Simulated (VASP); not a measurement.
All values below come from vdW-DF2, VASP's PBE PAW potentials (set 64) (plane waves; VASP 6.6.1).

The input files of a VASP run:

File KPOINTS:
```
Automatic mesh
0
Gamma
8 8 8
0 0 0
```

POSCAR:
```
Be2C
1
    0.0000000000     2.1548231991     2.1548231991
    2.1548231991     0.0000000000     2.1548231991
    2.1548231991     2.1548231991    -0.0000000000
Be C
2 1
Direct
  0.2500000000   0.2500000000   0.2500000000
  0.7500000000   0.7500000000   0.7500000000
  1.0000000000   1.0000000000   1.0000000000
```

### INCAR
```
SYSTEM = Be2C
PREC = Accurate
ENCUT = 520
EDIFF = 1E-6
NELM = 100
ALGO = Normal
LREAL = .FALSE.
LASPH = .TRUE.
ISMEAR = 0
SIGMA = 0.05
GGA = ML
ZAB_VDW = -1.8867
LUSE_VDW = .TRUE.
AGGAC = 0.0
LWAVE = .FALSE.
LCHARG = .FALSE.
IBRION = 2
ISIF = 3
NSW = 60
EDIFFG = -0.02
```

POTCAR, in this order: Be C (PBE.64 set). Program: vasp_std.

What VASP printed:

**OUTCAR**
```
 ion  position               nearest neighbor table
   1  0.250  0.250  0.250-   3 1.87   3 1.87   3 1.87   3 1.87   2 2.15   2 2.15   2 2.15   2 2.15
                             2 2.15   2 2.15
   2  0.750  0.750  0.750-   3 1.87   3 1.87   3 1.87   3 1.87   1 2.15   1 2.15   1 2.15   1 2.15
                             1 2.15   1 2.15
   3  0.000  0.000  0.000-   2 1.87   2 1.87   2 1.87   1 1.87   2 1.87   1 1.87   1 1.87   1 1.87
  LATTYP: Found a face centered cubic cell.
 ALAT       =     4.3096463982
 Subroutine PRICEL returns:
 Original cell was already a primitive cell.
 Subroutine GETGRP returns: Found 48 space group operations
The static configuration has the point symmetry O_h .
The dynamic configuration has the point symmetry O_h .
 Subroutine INISYM returns: Found 48 space group operations
 Subroutine IBZKPT returns following result:
 Found     29 irreducible k-points:

 Following reciprocal coordinates:
            Coordinates               Weight
  0.000000  0.000000  0.000000      1.000000
  0.125000  0.000000  0.000000      8.000000
  0.250000  0.000000  0.000000      8.000000
  0.375000  0.000000  0.000000      8.000000
  0.500000  0.000000  0.000000      4.000000
  0.125000  0.125000  0.000000      6.000000
  0.250000  0.125000  0.000000     24.000000
  0.375000  0.125000  0.000000     24.000000
  0.500000  0.125000  0.000000     24.000000
 -0.375000  0.125000  0.000000     24.000000
 -0.250000  0.125000  0.000000     24.000000
 -0.125000  0.125000  0.000000     12.000000
  0.250000  0.250000  0.000000      6.000000
  0.375000  0.250000  0.000000     24.000000
  0.500000  0.250000  0.000000     24.000000
 -0.375000  0.250000  0.000000     24.000000
 -0.250000  0.250000  0.000000     12.000000
  0.375000  0.375000  0.000000      6.000000
  0.500000  0.375000  0.000000     24.000000
 -0.375000  0.375000  0.000000     12.000000
  0.500000  0.500000  0.000000      3.000000
...
```

File OSZICAR:
```
       N       E                     dE             d eps       ncg     rms          rms(c)
DAV:   1     0.100326993957E+02    0.10033E+02   -0.42114E+03   464   0.938E+02
DAV:   2    -0.151380427071E+02   -0.25171E+02   -0.23240E+02   768   0.129E+02
DAV:   3    -0.155720741597E+02   -0.43403E+00   -0.42199E+00   560   0.183E+01
DAV:   4    -0.155736179793E+02   -0.15438E-02   -0.15438E-02   720   0.114E+00
DAV:   5    -0.155736197816E+02   -0.18023E-05   -0.18023E-05   560   0.230E-02    0.629E+00
DAV:   6    -0.141758752207E+02    0.13977E+01   -0.60592E+00   496   0.146E+01    0.210E+00
DAV:   7    -0.141578091602E+02    0.18066E-01   -0.17258E-01   736   0.357E+00    0.132E+00
DAV:   8    -0.141846246538E+02   -0.26815E-01   -0.65237E-02   464   0.287E+00    0.174E-01
DAV:   9    -0.141846668953E+02   -0.42241E-04   -0.37484E-04   704   0.207E-01    0.141E-01
DAV:  10    -0.141846635925E+02    0.33028E-05   -0.63270E-04   480   0.371E-01    0.698E-03
DAV:  11    -0.141846600188E+02    0.35737E-05   -0.42512E-06   744   0.239E-02    0.662E-03
DAV:  12    -0.141846579716E+02    0.20472E-05   -0.72411E-06   512   0.369E-02    0.403E-03
DAV:  13    -0.141846581022E+02   -0.13065E-06   -0.54192E-07   312   0.501E-03
   1 F= -.14184658E+02 E0= -.14184658E+02  d E =-.141847E+02
       N       E                     dE             d eps       ncg     rms          rms(c)
DAV:   1    -0.142075802179E+02   -0.22922E-01   -0.34978E-01   576   0.546E+00    0.649E-01
DAV:   2    -0.141957916512E+02    0.11789E-01   -0.49464E-02   480   0.138E+00    0.164E-01
DAV:   3    -0.141954501259E+02    0.34153E-03   -0.29006E-03   632   0.410E-01    0.576E-02
DAV:   4    -0.141954039050E+02    0.46221E-04   -0.17415E-04   488   0.139E-01    0.143E-02
DAV:   5    -0.141953992287E+02    0.46764E-05   -0.22053E-05   560   0.276E-02    0.327E-03
DAV:   6    -0.141953992730E+02   -0.44364E-07   -0.16685E-06   368   0.148E-02
   2 F= -.14195399E+02 E0= -.14195399E+02  d E =-.107412E-01
       N       E                     dE             d eps       ncg     rms          rms(c)
DAV:   1    -0.141963163465E+02   -0.91712E-03   -0.11481E-02   576   0.100E+00    0.118E-01
DAV:   2    -0.141959344109E+02    0.38194E-03   -0.16209E-03   480   0.250E-01    0.300E-02
DAV:   3    -0.141959266583E+02    0.77526E-05   -0.94745E-05   632   0.741E-02    0.105E-02
DAV:   4    -0.141959286185E+02   -0.19603E-05   -0.54558E-06   488   0.248E-02    0.257E-03
DAV:   5    -0.141959286676E+02   -0.49078E-07   -0.64029E-07   256   0.484E-03
   3 F= -.14195929E+02 E0= -.14195929E+02  d E =-.112706E-01
```

### OUTCAR
```
------------------------ aborting loop because EDIFF is reached ----------------------------------------
  FORCE on cell =-STRESS in cart. coord.  units (eV):
  Direction    XX          YY          ZZ          XY          YZ          ZX
  --------------------------------------------------------------------------------------
  Total        0.0012792      0.0012792      0.0012792      0.0000000      0.0000000      0.0000000
  in kB        0.0994029      0.0994029      0.0994029      0.0000000      0.0000000      0.0000000
  external PRESSURE =       0.0994029 kB  Pullay stress =       0.0000000 kB
  volume of cell :       20.62
      direct lattice vectors                 reciprocal lattice vectors
     0.000000000  2.176382117  2.176382117    -0.229739068  0.229739068  0.229739068
     2.176382117  0.000000000  2.176382117     0.229739068 -0.229739068  0.229739068
     2.176382117  2.176382117 -0.000000000     0.229739068  0.229739068 -0.229739068
  FREE ENERGIE OF THE ION-ELECTRON SYSTEM (eV)
  ---------------------------------------------------
  free  energy   TOTEN  =       -14.1959286676 eV

  energy  without entropy=      -14.1959286676  energy(sigma->0) =      -14.19592867

 reached required accuracy - stopping structural energy minimisation
```
(Selected blocks of OUTCAR.)

File CONTCAR:
```
Be2C
   1.00000000000000
     0.0000000000000000    2.1763821166673130    2.1763821166673130
     2.1763821166673130    0.0000000000000000    2.1763821166673130
     2.1763821166673130    2.1763821166673130   -0.0000000000000000
  Be              C
     2     1
Direct
     0.2500000000000000    0.2500000000000000    0.2500000000000000
     0.7500000000000000    0.7500000000000000    0.7500000000000000
     0.0000000000000000    0.0000000000000000    0.0000000000000000
```

Energy and stress use the plane-wave basis of the starting cell.

The compound is Be2C in the antifluorite structure. This run relaxes it. Symmetry was kept, so distortions that lower it aren't found.
